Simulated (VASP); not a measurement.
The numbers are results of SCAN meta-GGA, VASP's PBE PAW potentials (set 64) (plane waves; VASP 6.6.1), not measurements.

VASP ran on this input.

### POSCAR
```
ZrS2
1
    1.8459955879    -3.1973581716     0.0000000000
    1.8459955879     3.1973581716     0.0000000000
    0.0000000000     0.0000000000     5.9973795440
Zr S
1 2
Direct
  0.0000000000   0.0000000000   0.0000000000
  0.3333330000   0.6666670000   0.2386318348
  0.6666670000   0.3333330000   0.7613681652
```

**KPOINTS**
```
Automatic mesh
0
Gamma
7 7 4
0 0 0
```

**INCAR**
```
LMIXTAU  =  .TRUE.
LMAXMIX  =  4
METAGGA  =  SCAN
LREAL  =  .FALSE.   # projection in real space or not
LWAVE  =  .FALSE.
ENCUT  =  520
ISIF  =  4   # ions and shape, fixed volume
LCHARG  =  .FALSE.
IBRION  =  2
SIGMA  =  0.05   # width (eV)
EDIFFG  =  -0.01
NELM  =  100
EDIFF  =  1E-7   # SCF stop (eV)
PREC  =  Accurate
ALGO  =  Normal   # blocked Davidson
SYSTEM  =  ZrS2
NSW  =  30   # most ionic steps
ISMEAR  =  0   # Gaussian
LASPH  =  .TRUE.
```

POTCAR, in this order: Zr_sv S (PBE.64 set). Program: vasp_std.

Output of the run:

### OSZICAR
```
       N       E                     dE             d eps       ncg     rms          rms(c)
DAV:   1     0.144216891020E+03    0.14422E+03   -0.12215E+04   896   0.141E+03
DAV:   2    -0.543011027064E+02   -0.19852E+03   -0.19611E+03  1168   0.325E+02
DAV:   3    -0.656975905737E+02   -0.11396E+02   -0.11370E+02  1640   0.720E+01
DAV:   4    -0.659490250031E+02   -0.25143E+00   -0.25127E+00  1208   0.103E+01
DAV:   5    -0.659583959618E+02   -0.93710E-02   -0.93697E-02  1496   0.141E+00    0.186E+01
DAV:   6    -0.571065607804E+02    0.88518E+01   -0.81635E+00  1208   0.241E+01    0.982E+00
DAV:   7    -0.543610392208E+02    0.27455E+01   -0.41228E+00  1448   0.143E+01    0.278E+00
DAV:   8    -0.551954791892E+02   -0.83444E+00   -0.17282E+00  1184   0.892E+00    0.360E+00
DAV:   9    -0.561952168805E+02   -0.99974E+00   -0.50147E-01   952   0.729E+00    0.116E+00
DAV:  10    -0.552376379491E+02    0.95758E+00   -0.62311E-01   928   0.788E+00    0.578E-01
DAV:  11    -0.552962807914E+02   -0.58643E-01   -0.69681E-02  1080   0.301E+00    0.305E-01
DAV:  12    -0.552912305076E+02    0.50503E-02   -0.89705E-03  1168   0.682E-01    0.170E-01
DAV:  13    -0.552902540266E+02    0.97648E-03   -0.25206E-02   928   0.163E+00    0.120E-01
DAV:  14    -0.552966177013E+02   -0.63637E-02   -0.26341E-03   920   0.624E-01    0.807E-02
DAV:  15    -0.552981341865E+02   -0.15165E-02   -0.15494E-03  1008   0.439E-01    0.340E-02
DAV:  16    -0.552981142426E+02    0.19944E-04   -0.10606E-04  1176   0.114E-01    0.255E-02
DAV:  17    -0.552982454424E+02   -0.13120E-03   -0.24188E-04  1200   0.172E-01    0.249E-02
DAV:  18    -0.552982535691E+02   -0.81267E-05   -0.22982E-05  1216   0.480E-02    0.179E-02
DAV:  19    -0.552982503350E+02    0.32341E-05   -0.71983E-07  1368   0.844E-03    0.196E-02
DAV:  20    -0.552982459886E+02    0.43464E-05   -0.11305E-05  1064   0.295E-02    0.701E-03
DAV:  21    -0.552982409745E+02    0.50140E-05   -0.21685E-06  1328   0.126E-02    0.527E-03
DAV:  22    -0.552982411781E+02   -0.20356E-06   -0.69652E-07  1008   0.100E-02    0.481E-03
DAV:  23    -0.552982405601E+02    0.61799E-06   -0.31410E-07   888   0.477E-03    0.241E-03
DAV:  24    -0.552982413993E+02   -0.83925E-06   -0.10888E-07   584   0.290E-03    0.892E-04
DAV:  25    -0.552982409606E+02    0.43871E-06   -0.65095E-08   520   0.275E-03    0.735E-04
DAV:  26    -0.552982411008E+02   -0.14020E-06   -0.18652E-08   504   0.149E-03    0.746E-04
DAV:  27    -0.552982411180E+02   -0.17200E-07   -0.19426E-08   512   0.132E-03
   1 F= -.55298241E+02 E0= -.55298241E+02  d E =-.552982E+02
       N       E                     dE             d eps       ncg     rms          rms(c)
DAV:   1    -0.552986297734E+02   -0.38867E-03   -0.16770E-02   896   0.108E+00    0.959E-02
DAV:   2    -0.552983594321E+02    0.27034E-03   -0.87625E-04  1096   0.208E-01    0.501E-02
DAV:   3    -0.552983541757E+02    0.52564E-05   -0.12202E-04  1056   0.966E-02    0.218E-02
DAV:   4    -0.552983583052E+02   -0.41295E-05   -0.42406E-05  1120   0.684E-02    0.945E-03
DAV:   5    -0.552983526033E+02    0.57018E-05   -0.40158E-05  1128   0.772E-02    0.469E-03
DAV:   6    -0.552983613528E+02   -0.87495E-05   -0.10977E-05  1048   0.422E-02    0.223E-03
DAV:   7    -0.552983576765E+02    0.36763E-05   -0.14630E-06   896   0.148E-02    0.974E-04
DAV:   8    -0.552983601152E+02   -0.24387E-05   -0.53046E-07   928   0.918E-03    0.740E-04
DAV:   9    -0.552983592933E+02    0.82195E-06   -0.66066E-08   536   0.289E-03    0.549E-04
DAV:  10    -0.552983595900E+02   -0.29678E-06   -0.28213E-08   472   0.165E-03    0.118E-04
DAV:  11    -0.552983592661E+02    0.32391E-06   -0.13787E-08   464   0.150E-03    0.466E-05
DAV:  12    -0.552983592428E+02    0.23326E-07   -0.13241E-09   472   0.344E-04
   2 F= -.55298359E+02 E0= -.55298359E+02  d E =-.118125E-03
       N       E                     dE             d eps       ncg     rms          rms(c)
DAV:   1    -0.552985516634E+02   -0.19240E-03   -0.90641E-03   896   0.796E-01    0.704E-02
DAV:   2    -0.552984044007E+02    0.14726E-03   -0.47444E-04  1096   0.153E-01    0.368E-02
DAV:   3    -0.552984016251E+02    0.27756E-05   -0.65796E-05  1056   0.710E-02    0.160E-02
DAV:   4    -0.552984059392E+02   -0.43141E-05   -0.22888E-05  1120   0.502E-02    0.695E-03
DAV:   5    -0.552984006320E+02    0.53072E-05   -0.21613E-05  1120   0.565E-02    0.345E-03
DAV:   6    -0.552984067330E+02   -0.61010E-05   -0.59338E-06  1040   0.310E-02    0.165E-03
DAV:   7    -0.552984040163E+02    0.27167E-05   -0.79472E-07   896   0.109E-02    0.718E-04
DAV:   8    -0.552984058182E+02   -0.18019E-05   -0.28579E-07   896   0.674E-03    0.542E-04
DAV:   9    -0.552984052103E+02    0.60788E-06   -0.36717E-08   464   0.216E-03    0.404E-04
DAV:  10    -0.552984054422E+02   -0.23185E-06   -0.15003E-08   448   0.122E-03    0.882E-05
DAV:  11    -0.552984051933E+02    0.24893E-06   -0.74265E-09   448   0.111E-03    0.309E-05
DAV:  12    -0.552984051747E+02    0.18543E-07   -0.72337E-10   448   0.254E-04
   3 F= -.55298405E+02 E0= -.55298405E+02  d E =-.164057E-03
       N       E                     dE             d eps       ncg     rms          rms(c)
DAV:   1    -0.552984255461E+02   -0.20353E-04   -0.20037E-03   896   0.296E-01    0.339E-02
DAV:   2    -0.552984190010E+02    0.65451E-05   -0.87773E-05  1016   0.692E-02    0.141E-02
DAV:   3    -0.552984192759E+02   -0.27490E-06   -0.90333E-06   984   0.270E-02    0.951E-03
DAV:   4    -0.552984231890E+02   -0.39131E-05   -0.52812E-06  1048   0.202E-02    0.334E-03
DAV:   5    -0.552984215008E+02    0.16882E-05   -0.25398E-06   936   0.168E-02    0.139E-03
DAV:   6    -0.552984233710E+02   -0.18702E-05   -0.60088E-07   896   0.903E-03    0.175E-03
DAV:   7    -0.552984218441E+02    0.15269E-05   -0.33368E-07   912   0.656E-03    0.409E-04
DAV:   8    -0.552984221520E+02   -0.30790E-06   -0.13364E-08   448   0.121E-03    0.214E-04
DAV:   9    -0.552984220094E+02    0.14267E-06   -0.11267E-08   448   0.896E-04    0.988E-05
DAV:  10    -0.552984222278E+02   -0.21842E-06   -0.53141E-09   448   0.796E-04    0.894E-05
DAV:  11    -0.552984221397E+02    0.88107E-07   -0.55696E-10   448   0.228E-04
   4 F= -.55298422E+02 E0= -.55298422E+02  d E =-.169649E-04
```

### OUTCAR
```
------------------------ aborting loop because EDIFF is reached ----------------------------------------
  FORCE on cell =-STRESS in cart. coord.  units (eV):
  Direction    XX          YY          ZZ          XY          YZ          ZX
  --------------------------------------------------------------------------------------
  Total       -0.0318742     -0.0318742     -0.0284418      0.0000000      0.0000000      0.0000000
  in kB       -0.7213346     -0.7213346     -0.6436565      0.0000000      0.0000000      0.0000000
  external PRESSURE =      -0.6954419 kB  Pullay stress =       0.0000000 kB
  volume of cell :       70.80
      direct lattice vectors                 reciprocal lattice vectors
     1.843679167 -3.193346012  0.000000000     0.271196860 -0.156575579 -0.000000000
     1.843679167  3.193346012 -0.000000000     0.271196860  0.156575579  0.000000000
     0.000000000 -0.000000000  6.012459375     0.000000000  0.000000000  0.166321290
 POSITION                                       TOTAL-FORCE (eV/Angst)
 -----------------------------------------------------------------------------------
      3.68736     -0.00000      6.01246        -0.000000     -0.000000      0.000000
      1.84368      1.06445      1.43479        -0.000000     -0.000000     -0.006683
      1.84368     -1.06445      4.57767         0.000000      0.000000      0.006683
 -----------------------------------------------------------------------------------
    total drift:                                0.000000      0.000000      0.000000
  FREE ENERGIE OF THE ION-ELECTRON SYSTEM (eV)
  ---------------------------------------------------
  free  energy   TOTEN  =       -55.2984221397 eV

  energy  without entropy=      -55.2984221397  energy(sigma->0) =      -55.29842214

 reached required accuracy - stopping structural energy minimisation
```
(Selected blocks of OUTCAR.)

**CONTCAR**
```
ZrS2
   1.00000000000000
     1.8436791665648318   -3.1933460119620545    0.0000000000000000
     1.8436791665648318    3.1933460119620545   -0.0000000000000000
     0.0000000000000000   -0.0000000000000000    6.0124593754560616
  Zr              S
     1     2
Direct
     1.0000000000000000    1.0000000000000000    1.0000000000000000
     0.3333330000000032    0.6666669999999968    0.2386362581287171
     0.6666669999999968    0.3333330000000032    0.7613637418712829
```

The compound is ZrS2 in the 1T layered structure. This run relaxes it. Symmetry was kept, so distortions that lower it aren't found.
